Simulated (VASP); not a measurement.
Data:

```xyz
3
Lattice="0.0000 3.1608 3.1608 3.1608 0.0000 3.1608 3.1608 3.1608 0.0000" Properties=species:S:1:pos:R:3 pbc="T T T"
Mg     1.5804     1.5804     1.5804
Mg     4.7412     4.7412     4.7412
Si     0.0000     0.0000     0.0000
```

Level of theory: PBEsol GGA, VASP's PBE PAW potentials (set 64) (plane waves; VASP). Numerical set-up: 480 eV cut-off, 6×6×6 Γ-centred mesh, Gaussian smearing of 0.050 eV, potentials Mg Si.

Stress in GPa, positive for a compressed cell; the cube axes lie along x, y and z, and the ions stay on their sites.

```
strain                        σxx    σyy    σzz
--------------------------  -----  -----  -----
none                         0.06   0.06   0.06
εzz = +2.0 %                -0.42  -0.42  -2.23
εxx = -1.5 %, εyy = -1.5 %   2.36   2.36   0.94
```

Q: Fit C11 and C12 to these rows, and predict the stress for εxx = +4.0 %, εzz = +4.0 %.

A: Least squares on Δσ_i = −C11 ε_i − C12 (ε_j + ε_k) over all components shown gives C11 = 120 GPa and C12 = 28 GPa, and so σxx, σyy, σzz = -5.87, -2.19, -5.87 GPa. The run gave -4.74, -1.69, -4.74 GPa; the difference holds the non-linear terms and numerical noise.

Left out are shears, moved atoms, failed runs and, from the fit, strains over 2.5 %.

The compound is Mg2Si in the antifluorite structure.
